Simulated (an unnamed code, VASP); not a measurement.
# Cross-check of Zr8C (C/Zr(0001)) between VASP and the unnamed code

One calculation is typed for both programs; each brings its own data sets. How far apart do they land? The structure shown is the start of the unnamed-code relaxation below; VASP solves that cell, so the two are compared at the walk's first step.

Calculated with the unnamed code; plane waves, with VASP 6.6.1 beside it; PBE.

### Step 1. The starting structure

The cell holds 18 atoms: 16 Zr and 2 C. Cell: a = 6.460 Å, b = 6.460 Å, c = 27.475 Å, α = 90.0°, β = 90.0°, γ = 60.0°. Vacuum lies along c.

### Step 2. The unnamed code: relaxation, PBE

The unnamed code runs on its default PAW (the set named soft_2) files.

The two programs are compared at the cell with which this relaxation starts, whose forces are those of its first step.

input.yaml reads:

```yaml
crystal:
  lattice:
    - [6.46, 0.0, 0.0]
    - [3.23, 5.5945241084, 0.0]
    - [0.0, 0.0, 27.475184607]
  atoms:
    - { symbol: Zr, position: [0.3333333333, 0.3333333333, 0.3275683177] }
    - { symbol: Zr, position: [0.0, 0.0, 0.4212053591] }
    - { symbol: Zr, position: [0.3333333333, 0.3333333333, 0.5184663536] }
    - { symbol: Zr, position: [0.0, 0.0, 0.607261219] }
    - { symbol: Zr, position: [0.3333333333, 0.8333333333, 0.3275683177] }
    - { symbol: Zr, position: [0.0, 0.5, 0.4212053591] }
    - { symbol: Zr, position: [0.3333333333, 0.8333333333, 0.5184663536] }
    - { symbol: Zr, position: [0.0, 0.5, 0.607261219] }
    - { symbol: Zr, position: [0.8333333333, 0.3333333333, 0.3275683177] }
    - { symbol: Zr, position: [0.5, 0.0, 0.4212053591] }
    - { symbol: Zr, position: [0.8333333333, 0.3333333333, 0.5184663536] }
    - { symbol: Zr, position: [0.5, 0.0, 0.607261219] }
    - { symbol: Zr, position: [0.8333333333, 0.8333333333, 0.3275683177] }
    - { symbol: Zr, position: [0.5, 0.5, 0.4212053591] }
    - { symbol: Zr, position: [0.8333333333, 0.8333333333, 0.5184663536] }
    - { symbol: Zr, position: [0.5, 0.5, 0.607261219] }
    - { symbol: C, position: [0.1666666667, 0.1666666667, 0.6724316823] }
    - { symbol: C, position: [0.6666666667, 0.1666666667, 0.6724316823] }
kpoints:
  mp_grid: { grid: [6, 6, 1] }
hamiltonian:
  xc: pbe
scf:
  occupations: { method: fermi_dirac, width: 0.1 }
  convergence: { dr2_threshold: 1.0e-08 }
efield:
  axis: 3
  dipole_correction: true
  ramp_position: 0.97
  ramp_width: 0.06
relax:
  f_tol: 0.02
  max_steps: 60
  constraints: [{ sites: [0, 1, 4, 5, 8, 9, 12, 13] }]
output:
  dos: { projected: true, e_range: [-8, 4] }
  write_potential: true
  write_density: true
  volumetric_format: npy
  elf: true
```

The run is started by

```bash
> dft run input.yaml --threads 4 --pin off --max-ram 16384MiB --backend cpu --events-out ev --progress --plain --runs-dir out
```

Numbers of over 12 decimals in the logs are rounded to 6 here.

Log:

```text
Engine: dft, x86_64-unknown-linux-gnu
Pseudopotentials: kind: paw
Pseudopotential: Zr, paw, valence charge 12, recommended cutoff 420 eV (normal), Zr.paw
Pseudopotential: C, paw, valence charge 4, recommended cutoff 420 eV (normal), C.paw
Functional definition: PBE
  parameter kappa = 0.804
  parameter beta = 0.066725
  exchange = pbe_x(kappa = kappa, mu = beta*pi^2/3)
  correlation = pbe_c(beta = beta)
Crystal: 18 atoms, lattice volume = 992.970 Å³
Basis set: ecut = 420 eV, 19471 PW (Γ), exchange–correlation on 90×90×384 points (8 copies of the dense FFT grid, shifted against one another)
Bands: 120, of which v1, the nominal top of the filled ones, is band 100 counted from 1 (99 counted from 0)
Symmetry: 4 space group operations
Space group: Pm (ITA 6), of the structure as read, at distance tolerance 1.0e-4 Å
k-points: 13 of 36 (time reversal used)
Non-local potential: Zr, projectors of the file, l = 0: 3, l = 1: 2, l = 2: 2, l = 3: 2
Non-local potential: C, projectors of the file, l = 0: 2, l = 1: 2, l = 2: 1
PAW form: soft (Blöchl's): semilocal exchange-correlation on the pseudo side does not see the compensation charge
PAW one-centre angular grid: Zr, 590 points (default); XC on 64 Gauss nodes
PAW one-centre angular grid: C, 110 points (default); XC on 64 Gauss nodes
Initial density: superposition of atomic densities (neutral atoms: chi_scale 0, normalization atom), corrected by the library's trained network
Initial wavefunctions: pseudopotential atomic-orbital guess
Functional: x = pbe(κ = 0.804, μ = 0.219515), c = pbe(β = 0.066725)
SCF iter   1: F=—  HF=-67430.362596 eV  |F-HF|=—  |Δ(HF+E_count)|=         —  Δρ=8.95e-3  dr2=2.39e1  ethr=1.77e-3  p=-0.475 e·Å  D=-8.65e-2 V/Å  ΔV_dip=2.38 eV  dr2_dipole=1.19e1  V_vac-E_F(+/−)=6.36/3.98 eV  ⟨swp⟩=9.2  Hψ=7490  notcnv=0
efield: sawtooth ramp at fractional position 0.9700 (set: `efield.ramp_position`, or a place that a band, a saddle search or an elastic batch's reference lends), width 0.0600; the density the first Hamiltonian is built on has a dipole p = -0.475 e·Å; the dipole correction subtracts the counter field D = -8.65e-2 V/Å, which shifts the + side's vacuum level by +2.38 eV against the − side's; the planar-averaged density in the ramp window peaks in size at 2.5e-5 e/Å³
preconditioner: auto → LDOS  [metal: Δε(μ)=0.021 eV  Ē_g=2.598 eV  σ=0.100 eV  W_gap=0.05  n_scr=150 (ndim 8)  ℏωp=10.0 eV  f_vac=0.534  D(μ)=26.89/eV (n_scr^D=174)  β→1.0]
SCF iter   2: F=—  HF=-67430.095314 eV  |F-HF|=—  |Δ(HF+E_count)|=   2.67e-1  Δρ=1.49e-3  dr2=7.02e-2  ethr=1.77e-3  p=-0.400 e·Å  D=-7.30e-2 V/Å  ΔV_dip=2.00 eV  dr2_dipole=2.52e-2  V_vac-E_F(+/−)=6.15/4.15 eV  ⟨swp⟩=1.4  Hψ=1802  notcnv=0
SCF iter   3: F=—  HF=-67430.101438 eV  |F-HF|=—  |Δ(HF+E_count)|=   6.12e-3  Δρ=5.09e-4  dr2=1.21e-2  ethr=3.51e-5  p=-0.391 e·Å  D=-7.12e-2 V/Å  ΔV_dip=1.96 eV  dr2_dipole=4.05e-4  V_vac-E_F(+/−)=6.14/4.18 eV  ⟨swp⟩=2.0  Hψ=2123  notcnv=0
SCF iter   4: F=—  HF=-67430.100825 eV  |F-HF|=—  |Δ(HF+E_count)|=   6.13e-4  Δρ=1.38e-4  dr2=1.04e-3  ethr=6.05e-6  p=-0.392 e·Å  D=-7.15e-2 V/Å  ΔV_dip=1.96 eV  dr2_dipole=1.57e-5  V_vac-E_F(+/−)=6.13/4.17 eV  ⟨swp⟩=2.1  Hψ=2131  notcnv=0
SCF iter   5: F=—  HF=-67430.100841 eV  |F-HF|=—  |Δ(HF+E_count)|=   1.64e-5  Δρ=4.37e-5  dr2=3.09e-5  ethr=5.20e-7  p=-0.392 e·Å  D=-7.14e-2 V/Å  ΔV_dip=1.96 eV  dr2_dipole=1.17e-7  V_vac-E_F(+/−)=6.13/4.17 eV  ⟨swp⟩=2.3  Hψ=2162  notcnv=0
SCF iter   6: F=—  HF=-67430.100851 eV  |F-HF|=—  |Δ(HF+E_count)|=   9.96e-6  Δρ=1.34e-5  dr2=4.03e-6  ethr=1.55e-8  p=-0.392 e·Å  D=-7.14e-2 V/Å  ΔV_dip=1.96 eV  dr2_dipole=2.14e-7  V_vac-E_F(+/−)=6.13/4.17 eV  ⟨swp⟩=2.9  Hψ=2801  notcnv=0
SCF iter   7: F=—  HF=-67430.100845 eV  |F-HF|=—  |Δ(HF+E_count)|=   6.03e-6  Δρ=4.78e-6  dr2=6.25e-7  ethr=2.01e-9  p=-0.391 e·Å  D=-7.13e-2 V/Å  ΔV_dip=1.96 eV  dr2_dipole=1.93e-8  V_vac-E_F(+/−)=6.13/4.17 eV  ⟨swp⟩=2.1  Hψ=2689  notcnv=0
SCF iter   8: F=—  HF=-67430.100845 eV  |F-HF|=—  |Δ(HF+E_count)|=   3.51e-8  Δρ=1.63e-6  dr2=5.83e-8  ethr=3.13e-10  p=-0.391 e·Å  D=-7.13e-2 V/Å  ΔV_dip=1.96 eV  dr2_dipole=1.98e-9  V_vac-E_F(+/−)=6.13/4.17 eV  ⟨swp⟩=2.7  Hψ=3339  notcnv=0
SCF iter   9: F=—  HF=-67430.100845 eV  |F-HF|=—  |Δ(HF+E_count)|=   2.93e-8  Δρ=5.66e-7  dr2=1.03e-8  ethr=5.00e-12  p=-0.391 e·Å  D=-7.13e-2 V/Å  ΔV_dip=1.96 eV  dr2_dipole=6.97e-10  V_vac-E_F(+/−)=6.13/4.17 eV  ⟨swp⟩=9.7  Hψ=11977  notcnv=0
SCF iter  10: F=-67430.100845 eV  HF=-67430.100845 eV  |F-HF|=3.20e-10  |Δ(HF+E_count)|=   5.49e-9  Δρ=2.01e-7  dr2=2.27e-9  ethr=5.00e-12  p=-0.391 e·Å  D=-7.13e-2 V/Å  ΔV_dip=1.96 eV  dr2_dipole=6.07e-10  V_vac-E_F(+/−)=6.13/4.17 eV  ⟨swp⟩=8.3  Hψ=9971  notcnv=0
SCF 1 converged in 10 iterations: F = -67430.100845 eV  dr2 = 2.27e-9
[...]
SCF converged after 7 iterations
Free energy (F): -67435.286438 eV
Harris-Foulkes:  -67435.286438 eV  (|F-HF|=8.54e-9)
Internal energy: -67434.505144 eV  (E = F + TS)
E sigma→0 (E₀):  -67434.895791 eV
Entropy (-TS):   -0.781294 eV (-43.405 meV/atom)
Fermi energy:    2.576701 eV
Dipole field:    D = -0.030614 V/Å  (p = -0.167994 e·Å, saw-weighted, corrected)
Work function:   Φ+ = 5.0347 eV   Φ− = 4.1936 eV
Levels:          The Fermi level and band energies are counted from a zero that moves with the ramp; work functions are not
--- Per-component energies (eV) ---
  E_band       = -3742.914123
  E_kinetic    = 5488.143005
  E_local      = -183457.287900  (includes V_loc(G=0)·N_el)
  E_nonlocal   = 1346.968311
  E_hartree    = 88670.907222
  E_xc         = -2670.858138
  E_vxc        = -3157.827742  (∫ρ·V_xc dr)
  E_paw        = -47463.481546  (= ΣΔE_a)
  E_vpaw       = -1300.822646  (= ΣTr[D̂ρ^β])
  E_aug_tail   = 0.000407  (compensation charges beyond the density's cutoff)
  E_efield     = 0.002571  (sawtooth field / dipole correction)
  E_vefield    = -3.912663  (∫n·V_field dr)
  E_ewald      = 70651.100924
  E_smearing   = -0.781294  (= −TS)
  E_closure    = -0.000000  (closes the sum)
  Σ components = -67435.286438   (vs F -67435.286438, Δ=0.00e0)
--- Forces (eV/Å), atoms counted from 1 ---
  atom   1  Zr     0.00000000    -0.01282060     0.39640154
  atom   2  Zr    -0.00000000    -0.04373290    -0.36224903
  atom   3  Zr     0.00000000    -0.00394671    -0.00192856
  atom   4  Zr    -0.00000000     0.00370947    -0.00357008
  atom   5  Zr     0.00000000     0.05598924     0.40389718
  atom   6  Zr     0.00000000     0.00703730    -0.43882301
  atom   7  Zr     0.00000000     0.00255614     0.00040222
  atom   8  Zr     0.00000000    -0.01134970     0.00527239
  atom   9  Zr     0.00000000    -0.01282060     0.39640154
  atom  10  Zr    -0.00000000    -0.04373290    -0.36224903
  atom  11  Zr     0.00000000    -0.00394671    -0.00192856
  atom  12  Zr    -0.00000000     0.00370947    -0.00357008
  atom  13  Zr     0.00000000     0.05598924     0.40389718
  atom  14  Zr     0.00000000     0.00703730    -0.43882301
  atom  15  Zr     0.00000000     0.00255614     0.00040222
  atom  16  Zr     0.00000000    -0.01134970     0.00527239
  atom  17  C      0.00000000     0.00255314     0.00061145
  atom  18  C      0.00000000     0.00255314     0.00061145
  max |Σ_I F_I| component: 2.82e-5 eV/Å
--- Band table (eV; the first three rows and the last of 13) ---
  k-point 0: bands = [... 96 lower, 2.5735, 2.8696, 2.8823, 3.0870, 3.2357, 3.2947, 3.3051, 3.4636, ... 16 higher]
  k-point 1: bands = [... 96 lower, 2.5735, 2.8210, 2.8476, 2.9354, 2.9729, 3.0515, 3.1220, 3.2099, ... 16 higher]
  k-point 2: bands = [... 96 lower, 2.3506, 2.5323, 2.5376, 2.5845, 2.7045, 2.7226, 2.7520, 2.8820, ... 16 higher]
  k-point 12: bands = [... 96 lower, 2.1783, 2.2041, 2.3199, 2.3691, 2.3718, 2.4994, 2.5973, 2.6586, ... 16 higher]
--- Relaxed structure (8 steps of the walk, 7 accepted, 0 SCFs on fresh bases) ---
  F+E_penalty+E_count = -67435.28643786 eV   max|allowed force component| = 1.135e-2 eV/Å
  atoms:
    - { symbol: Zr, position: [0.333333, 0.333333, 0.3275683177] }
    - { symbol: Zr, position: [-4.89577514327642e-17, 0.0, 0.421205] }
    - { symbol: Zr, position: [0.325153, 0.349693, 0.516504] }
    - { symbol: Zr, position: [0.00542185, -0.010844, 0.614166] }
    - { symbol: Zr, position: [0.333333, 0.833333, 0.3275683177] }
    - { symbol: Zr, position: [0.0, 0.500000, 0.421205] }
    - { symbol: Zr, position: [0.329250, 0.841499, 0.514250] }
    - { symbol: Zr, position: [0.00540056, 0.489199, 0.614581] }
    - { symbol: Zr, position: [0.833333, 0.333333, 0.3275683177] }
    - { symbol: Zr, position: [0.500000, 0.0, 0.421205] }
    - { symbol: Zr, position: [0.825153, 0.349693, 0.516504] }
    - { symbol: Zr, position: [0.505422, -0.010844, 0.614166] }
    - { symbol: Zr, position: [0.83333333335, 0.833333, 0.3275683177] }
    - { symbol: Zr, position: [0.5, 0.500000, 0.421205] }
    - { symbol: Zr, position: [0.829250, 0.841499, 0.514250] }
    - { symbol: Zr, position: [0.505401, 0.489199, 0.614581] }
    - { symbol: C, position: [0.170382, 0.159236, 0.646626] }
    - { symbol: C, position: [0.670382, 0.159236, 0.646626] }
```

The job ended after 4.9 min (4 threads of Intel Xeon Platinum 8259CL at 2.50GHz (Skylake/Cascade Lake), shared host; peak memory 3.4 GiB).

(Part 1 of 2 ends here.)

[Lines on the potential files, build, host, timing and source positions are cut from VASP's logs without a mark.]

[Logs are printed without paths, hosts, clocks, repeated set-up lines and the standing remarks that a program may print on its own settings, such as how far it seeks lower states.]

[Hosts, paths, dates, database ids (printed as entryN), source tags and the programs' standing remarks are cut or masked in the printed files.]

[VASP runs that did not converge can be left out without a line of their own.]
